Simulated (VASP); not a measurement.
These are PBEsol GGA, VASP's PBE PAW potentials (set 64) (plane waves; VASP) values and carry that method's errors.

A VASP calculation is set up with these files.

### INCAR
```
SYSTEM = ZrS2
PREC = Accurate
ENCUT = 480
EDIFF = 1E-6
NELM = 100
ALGO = Normal
LREAL = .FALSE.
LASPH = .TRUE.
ISMEAR = 0
SIGMA = 0.05
GGA = PS
LMAXMIX = 4
LWAVE = .FALSE.
LCHARG = .FALSE.
IBRION = 2
ISIF = 3
NSW = 60
EDIFFG = -0.02
```

File KPOINTS:
```
Automatic mesh
0
G
 6 6 4
0 0 0
```

### POSCAR
```
ZrS2
1
    3.6406073575     0.0000000000     0.0000000000
   -1.8203036787     3.1528584786    -0.0000000000
   -0.0000000000     0.0000000000     5.7991896065
Zr S
1 2
Direct
  0.0000000000   0.0000000000   0.0000000000
  0.3333330000   0.6666670000   0.2492655329
  0.6666670000   0.3333330000   0.7507344671
```

POTCAR, in this order: Zr_sv S (PBE.64 set). Program: vasp_std.

The run wrote:

### OUTCAR
```
 ion  position               nearest neighbor table
   1  0.000  0.000  0.000-   2 2.55   3 2.55   3 2.55   2 2.55   3 2.55   2 2.55
   2  0.333  0.667  0.249-   1 2.55   1 2.55   1 2.55
   3  0.667  0.333  0.751-   1 2.55   1 2.55   1 2.55
  LATTYP: Found a hexagonal cell.
 ALAT       =     3.6406073575
 C/A-ratio  =     1.5929181691
 Subroutine PRICEL returns:
 Original cell was already a primitive cell.
 Subroutine GETGRP returns: Found 12 space group operations
The static configuration has the point symmetry D_3d.
The dynamic configuration has the point symmetry D_3d.
 Subroutine INISYM returns: Found 12 space group operations
 Subroutine IBZKPT returns following result:
 Found     24 irreducible k-points:

 Following reciprocal coordinates:
            Coordinates               Weight
  0.000000  0.000000  0.000000      1.000000
  0.166667  0.000000  0.000000      6.000000
  0.333333  0.000000  0.000000      6.000000
  0.500000  0.000000  0.000000      3.000000
  0.166667  0.166667  0.000000      6.000000
  0.333333  0.166667  0.000000     12.000000
  0.333333  0.333333  0.000000      2.000000
  0.000000  0.000000  0.250000      2.000000
  0.166667  0.000000  0.250000      6.000000
  0.000000  0.166667  0.250000      6.000000
  0.333333  0.000000  0.250000      6.000000
  0.000000  0.333333  0.250000      6.000000
  0.500000  0.000000  0.250000      6.000000
  0.166667  0.166667  0.250000     12.000000
  0.333333  0.166667  0.250000     12.000000
 -0.166667  0.500000  0.250000     12.000000
  0.333333  0.333333  0.250000      4.000000
  0.000000  0.000000  0.500000      1.000000
  0.166667  0.000000  0.500000      6.000000
  0.333333  0.000000  0.500000      6.000000
  0.500000  0.000000  0.500000      3.000000
  0.166667  0.166667  0.500000      6.000000
...
```

### OSZICAR
```
       N       E                     dE             d eps       ncg     rms          rms(c)
DAV:   1     0.169733017220E+03    0.16973E+03   -0.11841E+04   768   0.132E+03
DAV:   2    -0.153549298929E+02   -0.18509E+03   -0.18266E+03  1056   0.307E+02
DAV:   3    -0.242468850249E+02   -0.88920E+01   -0.88792E+01  1272   0.661E+01
DAV:   4    -0.245062443028E+02   -0.25936E+00   -0.25931E+00  1120   0.918E+00
DAV:   5    -0.245112270395E+02   -0.49827E-02   -0.49826E-02  1208   0.108E+00    0.177E+01
DAV:   6    -0.226284674863E+02    0.18828E+01   -0.76683E+00   896   0.158E+01    0.849E+00
DAV:   7    -0.225484343091E+02    0.80033E-01   -0.64335E-01  1192   0.483E+00    0.348E+00
DAV:   8    -0.225472764284E+02    0.11579E-02   -0.68808E-02  1040   0.182E+00    0.776E-01
DAV:   9    -0.225470381755E+02    0.23825E-03   -0.83039E-03  1064   0.679E-01    0.394E-01
DAV:  10    -0.225471820199E+02   -0.14384E-03   -0.18213E-03  1144   0.321E-01    0.164E-01
DAV:  11    -0.225471290981E+02    0.52922E-04   -0.21998E-04  1024   0.103E-01    0.432E-02
DAV:  12    -0.225471437392E+02   -0.14641E-04   -0.48898E-05   936   0.460E-02    0.228E-02
DAV:  13    -0.225471423674E+02    0.13717E-05   -0.33957E-06   864   0.106E-02    0.965E-03
DAV:  14    -0.225471424471E+02   -0.79714E-07   -0.10432E-06   752   0.597E-03
   1 F= -.22547142E+02 E0= -.22547142E+02  d E =-.225471E+02
       N       E                     dE             d eps       ncg     rms          rms(c)
DAV:   1    -0.225496438005E+02   -0.25014E-02   -0.10038E-01   768   0.270E+00    0.359E-01
DAV:   2    -0.225480747520E+02    0.15690E-02   -0.60277E-03   992   0.517E-01    0.151E-01
DAV:   3    -0.225477411980E+02    0.33355E-03   -0.78687E-04   968   0.229E-01    0.521E-02
DAV:   4    -0.225477030956E+02    0.38102E-04   -0.18458E-04  1232   0.898E-02    0.350E-02
DAV:   5    -0.225477055809E+02   -0.24852E-05   -0.16441E-05  1000   0.284E-02    0.134E-02
DAV:   6    -0.225477077023E+02   -0.21214E-05   -0.60944E-06  1088   0.165E-02    0.412E-03
DAV:   7    -0.225477081777E+02   -0.47540E-06   -0.54252E-07   512   0.573E-03
   2 F= -.22547708E+02 E0= -.22547708E+02  d E =-.565731E-03
       N       E                     dE             d eps       ncg     rms          rms(c)
DAV:   1    -0.225480877876E+02   -0.38009E-03   -0.16062E-02   768   0.108E+00    0.143E-01
DAV:   2    -0.225478360213E+02    0.25177E-03   -0.96619E-04   992   0.207E-01    0.608E-02
DAV:   3    -0.225477824901E+02    0.53531E-04   -0.12622E-04   960   0.922E-02    0.209E-02
DAV:   4    -0.225477767190E+02    0.57712E-05   -0.29648E-05  1240   0.361E-02    0.141E-02
DAV:   5    -0.225477776532E+02   -0.93421E-06   -0.24595E-06   728   0.113E-02
   3 F= -.22547778E+02 E0= -.22547778E+02  d E =-.635206E-03
       N       E                     dE             d eps       ncg     rms          rms(c)
DAV:   1    -0.225504555312E+02   -0.26788E-02   -0.99350E-02   784   0.281E+00    0.436E-01
DAV:   2    -0.225482815049E+02    0.21740E-02   -0.82595E-03   856   0.777E-01    0.176E-01
DAV:   3    -0.225478257755E+02    0.45573E-03   -0.15154E-03  1104   0.271E-01    0.555E-02
DAV:   4    -0.225478240796E+02    0.16959E-05   -0.16022E-04  1248   0.794E-02    0.476E-02
DAV:   5    -0.225478349201E+02   -0.10841E-04   -0.40898E-05  1288   0.387E-02    0.132E-02
DAV:   6    -0.225478352105E+02   -0.29034E-06   -0.81801E-06  1184   0.174E-02
   4 F= -.22547835E+02 E0= -.22547835E+02  d E =-.575573E-04
       N       E                     dE             d eps       ncg     rms          rms(c)
DAV:   1    -0.225483942086E+02   -0.55929E-03   -0.18428E-02   784   0.121E+00    0.188E-01
DAV:   2    -0.225479871331E+02    0.40708E-03   -0.15065E-03   856   0.333E-01    0.754E-02
DAV:   3    -0.225479008885E+02    0.86245E-04   -0.28587E-04  1112   0.118E-01    0.244E-02
DAV:   4    -0.225479023883E+02   -0.14999E-05   -0.28638E-05  1240   0.337E-02    0.206E-02
DAV:   5    -0.225479077120E+02   -0.53237E-05   -0.82801E-06  1232   0.172E-02    0.552E-03
DAV:   6    -0.225479089876E+02   -0.12756E-05   -0.87024E-07   496   0.697E-03    0.164E-03
DAV:   7    -0.225479090271E+02   -0.39458E-07   -0.28186E-07   456   0.352E-03
   5 F= -.22547909E+02 E0= -.22547909E+02  d E =-.131374E-03
       N       E                     dE             d eps       ncg     rms          rms(c)
DAV:   1    -0.225480607489E+02   -0.15176E-03   -0.71359E-03   768   0.629E-01    0.775E-02
DAV:   2    -0.225479864297E+02    0.74319E-04   -0.49591E-04   848   0.182E-01    0.388E-02
DAV:   3    -0.225479702246E+02    0.16205E-04   -0.40541E-05  1152   0.438E-02    0.195E-02
DAV:   4    -0.225479672231E+02    0.30015E-05   -0.15080E-05  1168   0.228E-02    0.925E-03
DAV:   5    -0.225479668933E+02    0.32985E-06   -0.22531E-06   776   0.955E-03
   6 F= -.22547967E+02 E0= -.22547967E+02  d E =-.578662E-04
       N       E                     dE             d eps       ncg     rms          rms(c)
DAV:   1    -0.225489445542E+02   -0.97733E-03   -0.63920E-02   768   0.188E+00    0.232E-01
DAV:   2    -0.225482779192E+02    0.66664E-03   -0.43875E-03   840   0.542E-01    0.116E-01
DAV:   3    -0.225481316600E+02    0.14626E-03   -0.35654E-04  1152   0.130E-01    0.585E-02
DAV:   4    -0.225481068212E+02    0.24839E-04   -0.13755E-04  1168   0.688E-02    0.278E-02
DAV:   5    -0.225481088457E+02   -0.20246E-05   -0.23321E-05  1264   0.285E-02    0.165E-02
DAV:   6    -0.225481086319E+02    0.21377E-06   -0.41802E-06   888   0.146E-02
   7 F= -.22548109E+02 E0= -.22548109E+02  d E =-.199605E-03
```

OUTCAR:
```
------------------------ aborting loop because EDIFF is reached ----------------------------------------
  FORCE on cell =-STRESS in cart. coord.  units (eV):
  Direction    XX          YY          ZZ          XY          YZ          ZX
  --------------------------------------------------------------------------------------
  Total        0.0058379      0.0058379      0.0147193      0.0000000      0.0000000     -0.0000000
  in kB        0.1402335      0.1402335      0.3535773      0.0000000      0.0000000     -0.0000000
  external PRESSURE =       0.2113481 kB  Pullay stress =       0.0000000 kB
  volume of cell :       66.70
      direct lattice vectors                 reciprocal lattice vectors
     3.630630361 -0.000000000  0.000000000     0.275434264  0.159022045 -0.000000000
    -1.815315181  3.144218146  0.000000000     0.000000000  0.318044090 -0.000000000
    -0.000000000  0.000000000  5.842764546    -0.000000000 -0.000000000  0.171151857
 POSITION                                       TOTAL-FORCE (eV/Angst)
 -----------------------------------------------------------------------------------
     -0.00000      0.00000      0.00000         0.000000      0.000000      0.000000
     -0.00000      2.09615      1.45294         0.000000     -0.000000     -0.017067
      1.81532      1.04807      4.38982        -0.000000      0.000000      0.017067
 -----------------------------------------------------------------------------------
    total drift:                               -0.000000     -0.000000      0.000000
  FREE ENERGIE OF THE ION-ELECTRON SYSTEM (eV)
  ---------------------------------------------------
  free  energy   TOTEN  =       -22.5481086319 eV

  energy  without entropy=      -22.5481086319  energy(sigma->0) =      -22.54810863

 reached required accuracy - stopping structural energy minimisation
```
(Selected blocks of OUTCAR.)

CONTCAR:
```
ZrS2
   1.00000000000000
     3.6306303613298416   -0.0000000000001588    0.0000000000000000
    -1.8153151806151953    3.1442181462836487    0.0000000000000000
    -0.0000000000000000    0.0000000000000000    5.8427645455690573
  Zr              S
     1     2
Direct
     0.0000000000000000    0.0000000000000000    0.0000000000000000
     0.3333330000000032    0.6666669999999968    0.2486736355047579
     0.6666669999999968    0.3333330000000032    0.7513263644952423
```

Without a dispersion term in the relaxation, distances and binding between the weakly bound layers, chains or molecules are unreliable, and so is what depends on them.

The compound is ZrS2 in the 1T layered structure. This run relaxes it. Symmetry was kept, so distortions that lower it aren't found. The start is the result of an earlier pass.
